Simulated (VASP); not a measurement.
# How biaxial strain in the (110) plane changes BN (F-43m)

How do the elastic response and the band edges of BN follow biaxial strain in the (110) plane?

Program: VASP 6.6.1. Level of theory: LDA; plane waves and PAW (B, N), in the first sound run; inputs show where later runs differ. Results are calculated unless marked as measured.

## 1. The starting structure

It takes space group F-43m (No. 216, cubic). The conventional cell has a = 3.616 Å, b = 3.616 Å, c = 3.616 Å, α = 90.00°, β = 90.00°, γ = 90.00°. Nearest to B lie 4 N at 1.57 Å. N has 4 B at 1.57 Å nearest. Farther neighbours and most contacts between anions are not listed.

Coordinates:

```cif
data_structure
_symmetry_space_group_name_H-M 'P 1'
_symmetry_Int_Tables_number 1
_cell_length_a 2.5569
_cell_length_b 2.5569
_cell_length_c 2.5569
_cell_angle_alpha 60.000
_cell_angle_beta 60.000
_cell_angle_gamma 60.000
_cell_volume 11.82
loop_
_atom_site_label
_atom_site_type_symbol
_atom_site_fract_x
_atom_site_fract_y
_atom_site_fract_z
_atom_site_occupancy
B1 B 0.00000 0.00000 0.00000 1
N2 N 0.25000 0.25000 0.25000 1
```

## 2. Relax the crystal, LDA

The series starts from the cell that this level prefers, so that zero strain is near zero stress.

This step took 2 runs in a row; the last is shown.

Level: LDA; plane waves and PAW (B, N).

File INCAR:

```
SYSTEM = BN
PREC = Accurate
ENCUT = 600
EDIFF = 1E-07
NELM = 120
ISMEAR = 0
SIGMA = 0.02
LREAL = .FALSE.
ALGO = Normal
GGA = CA
NBANDS = 10
LASPH = .TRUE.
LORBIT = 11
LWAVE = .FALSE.
LCHARG = .FALSE.
KPAR = 12
IBRION = 2
NSW = 40
ISIF = 3
EDIFFG = -0.005
POTIM = 0.4
```

File POSCAR:

```
BN
1.0
    0.0000000000      1.7913124886      1.7913124886
    1.7913124886      0.0000000000      1.7913124886
    1.7913124886      1.7913124886      0.0000000000
B N
1 1
Direct
    0.0000000000      0.0000000000      0.0000000000
    0.2500000000      0.2500000000      0.2500000000
```

File KPOINTS:

```
Automatic mesh
0
Gamma
14 14 14
0 0 0
```

Potentials, in the order of the species: B and N (LDA family, release 64).

Run with:

```bash
$ mpirun -np 12 vasp_std
```

What it wrote:

```text
[banner, memory and clock lines left out]
running   12 mpi-ranks, on    1 nodes
[...]
|                                                                             |
|           W    W    AA    RRRRR   N    N  II  N    N   GGGG   !!!           |
|           W    W   A  A   R    R  NN   N  II  NN   N  G    G  !!!           |
|           W    W  A    A  R    R  N N  N  II  N N  N  G       !!!           |
|           W WW W  AAAAAA  RRRRR   N  N N  II  N  N N  G  GGG   !            |
|           WW  WW  A    A  R   R   N   NN  II  N   NN  G    G                |
|           W    W  A    A  R    R  N    N  II  N    N   GGGG   !!!           |
|                                                                             |
|     For optimal performance we recommend to set                             |
|       NCORE = 2 up to number-of-cores-per-socket                            |
|     NCORE specifies how many cores store one orbital (NPAR=cpu/NCORE).      |
|     This setting can greatly improve the performance of VASP for DFT.       |
[...]
|     Unfortunately you need to use the default for GW and RPA                |
|     calculations (for HF NCORE is supported but not extensively tested      |
|     yet).                                                                   |
|                                                                             |

 LDA part: xc-table for (Slater(with rela. corr.)+CA(PZ))
 , standard interpolation
 POSCAR, INCAR and KPOINTS ok, starting setup
[...]
entering main loop
       N       E                     dE             d eps       ncg     rms          rms(c)
DAV:   1     0.109638735813E+02    0.10964E+02   -0.55379E+03  2114   0.887E+02
DAV:   2    -0.201365324263E+02   -0.31100E+02   -0.30342E+02  2490   0.172E+02
DAV:   3    -0.205964892827E+02   -0.45996E+00   -0.45904E+00  2446   0.185E+01
DAV:   4    -0.205971144821E+02   -0.62520E-03   -0.62518E-03  2254   0.767E-01
[...]
DAV:  10    -0.194164105011E+02    0.15730E-04   -0.44267E-05  2334   0.673E-02    0.138E-02
DAV:  11    -0.194164109778E+02   -0.47673E-06   -0.17733E-06  2318   0.968E-03    0.613E-03
DAV:  12    -0.194164109081E+02    0.69730E-07   -0.50014E-07  2238   0.445E-03
   1 F= -.19416411E+02 E0= -.19416411E+02  d E =-.194164E+02
[...]
reached required accuracy - stopping structural energy minimisation
```

Wall time 2.4 s (12 MPI ranks of Intel Xeon Platinum 8559C (Emerald Rapids), shared host); peak memory 1.4 GiB; 18 s of CPU time.

The logs omit lines about the potential files and the build; timing stands in the text.

Parts of OUTCAR (step 2):

```text
  Total        0.0020121      0.0020121      0.0020121      0.0000000      0.0000000      0.0000000
  in kB        0.2804314      0.2804314      0.2804314      0.0000000      0.0000000      0.0000000
  external PRESSURE =       0.2804314 kB  Pullay stress =       0.0000000 kB

 POSITION                                       TOTAL-FORCE (eV/Angst)
 -----------------------------------------------------------------------------------
      0.00000      0.00000      0.00000        -0.000000      0.000000      0.000000
      0.89566      0.89566      0.89566         0.000000     -0.000000     -0.000000
 -----------------------------------------------------------------------------------
    total drift:                               -0.000000     -0.000000     -0.000000

  FREE ENERGIE OF THE ION-ELECTRON SYSTEM (eV)
  ---------------------------------------------------
  free  energy   TOTEN  =       -19.4164109081 eV

  energy  without entropy=      -19.4164109081  energy(sigma->0) =      -19.41641091

 reached required accuracy - stopping structural energy minimisation

[... 3 further parts left out ...]
[key lines of the parts left out:]
E-fermi :   7.8891
```

This run gave:

- energy(sigma→0) of the program: -19.4164 eV
- stress, compression positive: 0.03 along [110], 0.03 across it (mean), GPa
- volume: 11.496 Å³
- ionic steps: 1

## 3. Strain along the normal, LDA

One member in full: the plane is strained by -2 %, and the strain along the normal is moved by secant steps until the normal stress is under 0.012 GPa or five steps are spent; the atoms relax at each step.

This step took 4 runs, each at a new trial strain with the atoms of the one before; the last is shown.

Level: LDA; plane waves and PAW (B, N); cell typed or built by script.

INCAR, as its differences from that of step 2:

```diff
@@ -15,7 +15,7 @@
 LCHARG = .FALSE.
-KPAR = 12
-IBRION = 2
-NSW = 40
-ISIF = 3
-EDIFFG = -0.005
-POTIM = 0.4
+KPAR = 3
+IBRION = 1
+NSW = 25
+ISIF = 2
+EDIFFG = -0.004
+POTIM = 0.3
```

File POSCAR:

```
BN
1.0
    0.0224672050      1.7779534440      1.7554862390
    1.7779534440      0.0224672050      1.7554862390
    1.8004206500      1.8004206500      0.0000000000
B N
1 1
Direct
    0.0006378131      0.0006378131      0.9993621869
    0.2493621869      0.2493621869      0.2506378131
```

KPOINTS is that of step 2.

Run with:

```bash
$ mpirun -np 3 vasp_std
```

What it wrote:

```text
[banner, memory and clock lines left out]
running    3 mpi-ranks, on    1 nodes
[...]
LDA part: xc-table for (Slater(with rela. corr.)+CA(PZ))
 , standard interpolation
 POSCAR, INCAR and KPOINTS ok, starting setup
[...]
entering main loop
       N       E                     dE             d eps       ncg     rms          rms(c)
DAV:   1     0.110063240585E+02    0.11006E+02   -0.56317E+03  8720   0.893E+02
DAV:   2    -0.201471576825E+02   -0.31153E+02   -0.30182E+02 10150   0.170E+02
DAV:   3    -0.206359822124E+02   -0.48882E+00   -0.48785E+00 10058   0.187E+01
DAV:   4    -0.206366105826E+02   -0.62837E-03   -0.62836E-03  9410   0.771E-01
[...]
DAV:  10    -0.193831827543E+02    0.15384E-04   -0.42479E-05  9768   0.665E-02    0.141E-02
DAV:  11    -0.193831831631E+02   -0.40882E-06   -0.15366E-06  9444   0.937E-03    0.615E-03
DAV:  12    -0.193831831192E+02    0.43896E-07   -0.37645E-07  7252   0.400E-03
   1 F= -.19383183E+02 E0= -.19383183E+02  d E =-.193832E+02
 BRION: g(F)=  0.912E-06 g(S)=  0.000E+00
 reached required accuracy - stopping structural energy minimisation
```

It took 14 s on 3 MPI ranks; peak memory 0.46 GiB.

OUTCAR, selected parts (step 3):

```text
  Total        0.8863508      0.8863508      1.4260627     -0.8861203     -0.0000000     -0.0000000
  in kB      127.9727180    127.9727180    205.8971682   -127.9394384     -0.0000001     -0.0000001
  external PRESSURE =     153.9475347 kB  Pullay stress =       0.0000000 kB

 POSITION                                       TOTAL-FORCE (eV/Angst)
 -----------------------------------------------------------------------------------
      1.80042      1.80042      0.00224         0.000000      0.000000     -0.003969
      0.90021      0.90021      0.87550        -0.000000     -0.000000      0.003969
 -----------------------------------------------------------------------------------
    total drift:                               -0.000000     -0.000000     -0.000108

  FREE ENERGIE OF THE ION-ELECTRON SYSTEM (eV)
  ---------------------------------------------------
  free  energy   TOTEN  =       -19.3831831192 eV

  energy  without entropy=      -19.3831831192  energy(sigma->0) =      -19.38318312

[... 1 part as in an earlier step ...]

[... 3 further parts left out ...]
[key lines of the parts left out:]
E-fermi :   8.4714
```

This run gave:

- energy(sigma→0) of the program: -19.3832 eV
- stress, compression positive: 0.00 along [110], 23.09 across it (mean), GPa
- ionic steps: 1

## 4. Band edges, TB-mBJ with spin-orbit coupling

Short lines in KPOINTS_OPT sample the zone centre along and across the axis, for masses, and the other valleys.

Level: TB-mBJ, spin-orbit coupling; plane waves and PAW (B, N); cell typed or built by script.

File INCAR:

```
SYSTEM = BN
PREC = Accurate
ENCUT = 600
EDIFF = 1E-06
NELM = 150
ISMEAR = 0
SIGMA = 0.02
LREAL = .FALSE.
ALGO = Normal
METAGGA = MBJ
LASPH = .TRUE.
LNONCOLLINEAR = .TRUE.
MAGMOM = 0 0 0 0 0 0
NBANDS = 18
GGA_COMPAT = .FALSE.
LSORBIT = .TRUE.
LWAVE = .FALSE.
LCHARG = .FALSE.
KPAR = 3
```

POSCAR is that of step 3.

File KPOINTS:

```
Automatic mesh
0
Gamma
11 11 11
0 0 0
```

File KPOINTS_OPT:

```
Line mode
6
Line-mode
Reciprocal
  0.00000000   0.00000000   0.00000000
  0.01013093   0.01013093   0.02026185

  0.00000000   0.00000000   0.00000000
 -0.00987808   0.00987808  -0.00000000

  0.31000000   0.31000000   0.00000000
  0.50000000   0.50000000   0.00000000

  0.00000000   0.31000000   0.31000000
  0.00000000   0.50000000   0.50000000

  0.45000000   0.45000000   0.45000000
  0.50000000   0.50000000   0.50000000

  0.45000000   0.00000000   0.00000000
  0.50000000   0.00000000   0.00000000

  0.42500000   0.42500000   0.00000000
  0.42517879   0.43914850   0.01432729

  0.50000000   0.50000000   0.50000000
  0.49012192   0.50987808   0.50000000
```

Run with:

```bash
$ mpirun -np 3 vasp_ncl
```

What it wrote:

```text
[banner, memory and clock lines left out]
running    3 mpi-ranks, on    1 nodes
[...]
|                                                                             |
|               ----> ADVICE to this user running VASP <----                  |
|                                                                             |
|     You enforced a specific xc type in the INCAR file but a different       |
|     [... a line on the potential file left out ...]
|     I HOPE YOU KNOW WHAT YOU ARE DOING!                                     |
|                                                                             |

 LDA part: xc-table for (None), standard interpolation
 POSCAR, INCAR and KPOINTS ok, starting setup
[...]
entering main loop
       N       E                     dE             d eps       ncg     rms          rms(c)
DAV:   1     0.204404604809E+02    0.20440E+02   -0.47328E+03 14272   0.100E+03
DAV:   2    -0.201615824792E+02   -0.40602E+02   -0.37963E+02 19300   0.224E+02
DAV:   3    -0.213409403632E+02   -0.11794E+01   -0.11714E+01 16256   0.325E+01
DAV:   4    -0.213434457451E+02   -0.25054E-02   -0.25048E-02 15290   0.173E+00
[...]
DAV:  34    -0.186961893491E+02   -0.58807E-05   -0.65752E-12  7194   0.349E-05    0.248E-06
DAV:  35    -0.186961913100E+02   -0.19609E-05   -0.58998E-12  7188   0.297E-05    0.666E-07
DAV:  36    -0.186961916621E+02   -0.35213E-06   -0.10470E-12  7188   0.113E-05
   1 F= -.18696192E+02 E0= -.18696192E+02  d E =-.217751E-48  mag=     0.0000    -0.0000    -0.0000
 Start KPOINTS_OPT (optional k-point list driver)
k-point batch [1-48\48]
       N       E                     dE             ncg
DAV:   1     0.265303218580E+04   -0.12170E+05     1728
DAV:   2     0.537227790072E+03   -0.21158E+04     2402
DAV:   3     0.482718690862E+03   -0.54509E+02     1950
DAV:   4     0.482624515418E+03   -0.94175E-01     1938
DAV:   5     0.482624372431E+03   -0.14299E-03     1928
DAV:   6     0.482624372122E+03   -0.30862E-06     1530
```

Run time: 3 min. Hardware: 3 MPI ranks; peak memory 1.1 GiB; 8.8 min of CPU time.

Parts of OUTCAR (step 4):

```text
  LATTYP: Found a body centered orthorhombic cell.
 ALAT       =     2.4826324478
 B/A-ratio  =     1.0255965612
 C/A-ratio  =     1.4142135624

 Subroutine GETGRP returns: Found  4 space group operations
 (whereof  4 operations were pure point group operations)

The static configuration has the point symmetry C_2v.

 Found    396 irreducible k-points:

   k-points           NKPTS =    396   k-points in BZ     NKDIM =    396   number of bands    NBANDS=     18

   dimension x,y,z NGX =    20 NGY =   20 NGZ =   20
   dimension x,y,z NGXF=    40 NGYF=   40 NGZF=   40

   ENCUT  =  600.0 eV  44.10 Ry    6.64 a.u.   4.99  4.99  5.09*2*pi/ulx,y,z

   NELECT =       8.0000    total number of electrons

 E-fermi :   8.5638

 k-point     1 :       0.0000    0.0000    0.0000
  band No.  band energies     occupation
    ...
      4       8.1488      1.00000
      5       8.3277      1.00000
      6       8.3277      1.00000
      7       8.3635      1.00000
      8       8.3635      1.00000
      9      18.5603      0.00000
     10      18.5603      0.00000
     11      18.6828      0.00000
     12      18.6828      0.00000
     13      19.2067      0.00000
    ...

 k-point     2 :       0.0909   -0.0000    0.0000
  band No.  band energies     occupation
    ...
      4       7.2916      1.00000
      5       7.9289      1.00000
      6       7.9289      1.00000
      7       8.1359      1.00000
      8       8.1370      1.00000
      9      18.8755      0.00000
     10      18.8766      0.00000
     11      18.9243      0.00000
     12      18.9244      0.00000
     13      19.4762      0.00000
    ...

  Total       -4.4206111     -4.4206111     -3.7565058     -0.8433469      0.0000000      0.0000000
  in kB     -638.2547497   -638.2547497   -542.3701888   -121.7637441      0.0000002      0.0000002
  external PRESSURE =    -606.2932294 kB  Pullay stress =       0.0000000 kB

 POSITION                                       TOTAL-FORCE (eV/Angst)
 -----------------------------------------------------------------------------------
      1.80042      1.80042      0.00224         0.000000      0.000000     -0.298251
      0.90021      0.90021      0.87550        -0.000000     -0.000000      0.298251
 -----------------------------------------------------------------------------------
    total drift:                               -0.000000     -0.000000     -0.554337

  FREE ENERGIE OF THE ION-ELECTRON SYSTEM (eV)
  ---------------------------------------------------
  free  energy   TOTEN  =       -18.6961916621 eV

  energy  without entropy=      -18.6961916621  energy(sigma->0) =      -18.69619166

 Spin-Orbit-Coupling matrix elements
 Ion:    1  E_soc:     -0.0000031
 Ion:    2  E_soc:     -0.0000389

[... 1 part as in an earlier step ...]

[... 7 further parts left out ...]
```

## 5. Band edges, r2SCAN with spin-orbit coupling

Short lines in KPOINTS_OPT sample the zone centre along and across the axis, for masses, and the other valleys.

Level: r2SCAN, spin-orbit coupling; plane waves and PAW (B, N); cell typed or built by script.

INCAR, as its differences from that of step 4:

```diff
@@ -4,3 +4,3 @@
 EDIFF = 1E-06
-NELM = 150
+NELM = 100
 ISMEAR = 0
@@ -9,3 +9,3 @@
 ALGO = Normal
-METAGGA = MBJ
+METAGGA = R2SCAN
 LASPH = .TRUE.
```

POSCAR is that of step 4.

KPOINTS is that of step 4.

KPOINTS_OPT is that of step 4.

Run with:

```bash
$ mpirun -np 3 vasp_ncl
```

What it wrote:

```text
[banner, memory and clock lines left out]
running    3 mpi-ranks, on    1 nodes
[...]
[... a notice as in an earlier step ...]

 LDA part: xc-table for (None), standard interpolation
 POSCAR, INCAR and KPOINTS ok, starting setup
[...]
entering main loop
       N       E                     dE             d eps       ncg     rms          rms(c)
DAV:   1     0.235556621218E+01    0.23556E+01   -0.48077E+03 14272   0.102E+03
DAV:   2    -0.393281025236E+02   -0.41684E+02   -0.38964E+02 19274   0.231E+02
DAV:   3    -0.405264688151E+02   -0.11984E+01   -0.11897E+01 16386   0.330E+01
DAV:   4    -0.405290817737E+02   -0.26130E-02   -0.26123E-02 15310   0.179E+00
[...]
DAV:  10    -0.371950270113E+02   -0.11964E-03   -0.36552E-04 15030   0.208E-01    0.484E-02
DAV:  11    -0.371950168789E+02    0.10132E-04   -0.21454E-05 14820   0.729E-02    0.940E-03
DAV:  12    -0.371950173296E+02   -0.45069E-06   -0.28813E-06 15166   0.202E-02
   1 F= -.37195017E+02 E0= -.37195017E+02  d E =-.319191E-11  mag=    -0.0000     0.0000     0.0000
 Start KPOINTS_OPT (optional k-point list driver)
k-point batch [1-48\48]
       N       E                     dE             ncg
DAV:   1     0.253647887930E+04   -0.12287E+05     1728
DAV:   2     0.410194442852E+03   -0.21263E+04     2382
DAV:   3     0.354022280770E+03   -0.56172E+02     1946
DAV:   4     0.353925377113E+03   -0.96904E-01     1924
DAV:   5     0.353925257070E+03   -0.12004E-03     1888
DAV:   6     0.353925256869E+03   -0.20140E-06     1534
```

Elapsed: 4 min, on 3 MPI ranks; peak memory 1 GiB.

OUTCAR, selected parts (step 5):

```text
  Total        1.5977143      1.5977143      2.1626370     -0.9200744     -0.0000000     -0.0000000
  in kB      230.6804867    230.6804867    312.2449169   -132.8417870     -0.0000001     -0.0000001
  external PRESSURE =     257.8686301 kB  Pullay stress =       0.0000000 kB

 POSITION                                       TOTAL-FORCE (eV/Angst)
 -----------------------------------------------------------------------------------
      1.80042      1.80042      0.00224         0.000000      0.000000     -0.026550
      0.90021      0.90021      0.87550        -0.000000     -0.000000      0.026550
 -----------------------------------------------------------------------------------
    total drift:                               -0.000000     -0.000000     -0.000812

  FREE ENERGIE OF THE ION-ELECTRON SYSTEM (eV)
  ---------------------------------------------------
  free  energy   TOTEN  =       -37.1950173296 eV

  energy  without entropy=      -37.1950173296  energy(sigma->0) =      -37.19501733

[... 2 parts as in an earlier step ...]

[... 1 further part left out ...]
[key lines of the parts left out:]
E-fermi :   8.4252
```

This run gave:

```
energy(sigma→0) of the program : -37.1950 eV
stress, compression positive   : 9.78 along [110], 33.79 across it (mean), GPa
```

The run ends at a pressure of 25.79 GPa, with forces up to 0.027 eV/Å.

[end of part 1 of 2]

[Lines on the potential files, build, host, timing and source positions are cut from VASP's logs without a mark.]

[Logs are printed without paths, hosts, clocks, repeated set-up lines and the standing remarks that a program may print on its own settings, such as how far it seeks lower states.]

[Hosts, paths, dates, database ids (printed as entryN), source tags and the programs' standing remarks are cut or masked in the printed files.]

[In band tables of VASP the shares of atoms and orbitals are scaled to a sum of 1 inside the atoms' spheres.]
